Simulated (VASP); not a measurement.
All values below come from PBEsol GGA, VASP's PBE PAW potentials (set 64) (plane waves; VASP 6.6.1).

The input files of a VASP run:

File KPOINTS:
```
K-points
0
gamma
  8 8 8
```

**INCAR**
```
! general
SYSTEM =CdS
PREC   =Accurate
ENCUT  =500   ! plane-wave cut-off (eV)
LREAL  =.FALSE.   ! projection in real space or not
LASPH  =.TRUE.   ! aspherical one-centre terms

! electronic loop
EDIFF  =1E-6   ! SCF stop (eV)
NELM   =100   ! most electronic steps
ALGO   =Normal   ! blocked Davidson
LMAXMIX=4

! smearing
ISMEAR =0   ! Gaussian
SIGMA  =0.05   ! width (eV)

! functional
GGA    =PS

! ions
IBRION =2   ! conjugate gradients
NSW    =40   ! most ionic steps
ISIF   =3   ! ions, shape and volume
EDIFFG =-0.02
PSTRESS=200   ! kbar

! output
LWAVE  =.FALSE.
LCHARG =.FALSE.
```

### POSCAR
```
CdS
1.0
  0.0000000000   2.7270549008   2.7270549008
  2.7270549008   0.0000000000   2.7270549008
  2.7270549008   2.7270549008   0.0000000000
Cd S
1 1
Cartesian
  5.4541098016   5.4541098016   5.4541098016
  1.3635274504   1.3635274504   1.3635274504
```

POTCAR, in this order: Cd S (PBE.64 set). Program: vasp_std.

Question: Estimate the energy per atom (σ→0) and band gap (on the k-mesh).

Answer: 
| Quantity | Result |
|---|---|
| energy per atom (σ→0) | -3.170 eV/atom |
| band gap (on the k-mesh) | 1.39 eV |

File OSZICAR:
```
...
DAV:   7    -0.634361904035E+01    0.27869E-01   -0.28005E-01   784   0.461E+00    0.370E+00
DAV:   8    -0.634085191986E+01    0.27671E-02   -0.34890E-02   814   0.308E+00    0.437E-01
DAV:   9    -0.634045211427E+01    0.39981E-03   -0.42924E-03   854   0.126E+00    0.930E-02
DAV:  10    -0.634044231182E+01    0.98024E-05   -0.31694E-04   844   0.322E-01    0.448E-02
DAV:  11    -0.634046129440E+01   -0.18983E-04   -0.44174E-05   759   0.690E-02    0.137E-02
DAV:  12    -0.634046170518E+01   -0.41078E-06   -0.15439E-05   976   0.701E-02    0.972E-03
DAV:  13    -0.634046151792E+01    0.18726E-06   -0.33110E-06   809   0.326E-02
   1 F= -.12771919E+01 E0= -.12771919E+01  d E =-.127719E+01
```

The structure was generated: CdS was put into the zinc blende type (F-43m), which need not be its known phase. It was relaxed first under an external pressure of 20 GPa. With PSTRESS set, F and E0 in the last line of OSZICAR include the pV term (an enthalpy); the energy per atom in the table leaves it out.
